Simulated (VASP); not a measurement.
Input:

```
CELL_PARAMETERS angstrom
      2.02338    -3.50459     0.00000
      2.02338     3.50459     0.00000
      0.00000     0.00000     5.48149
ATOMIC_POSITIONS crystal
  Te 0.33333 0.66667 0.24928
  Te 0.66667 0.33333 0.75072
  Pt 0.00000 0.00000 0.00000
```

All values below come from r2SCAN meta-GGA, VASP's PBE PAW potentials (set 64) (plane waves; VASP). Run with 400 eV cut-off, 10×10×6 Γ-centred mesh, tetrahedra with Blöchl corrections, potentials Te Pt.

Unless said otherwise, spin-orbit coupling is left out, though it shifts the bands of the heavy elements here.

Task: Tabulate the total density of states (states/eV per cell) against energy (eV; zero at the valence-band maximum or, without a gap, the Fermi level).

Result: 
(E (eV), DOS (states/eV)): (-9.96, 0.00); (-9.39, 0.00); (-8.82, 0.00); (-8.25, 0.00); (-7.68, 0.00); (-7.11, 0.69); (-6.54, 1.92); (-6.08, 2.23); (-5.51, 4.75); (-4.95, 1.19); (-4.38, 6.81); (-3.81, 4.84); (-3.24, 2.50); (-2.67, 2.67); (-2.10, 2.30); (-1.53, 1.67); (-0.96, 0.98); (-0.39, 0.52); (0.07, 1.40); (0.64, 1.99); (1.21, 2.54); (1.77, 2.15); (2.35, 0.00); (2.91, 0.04); (3.48, 1.22)
Within 2 eV below the Fermi level the largest weight inside VASP's projection spheres is Te p, then Pt d.

The compound is PtTe2 in the 1T layered structure. It was relaxed first, which changed the volume by +6 %.
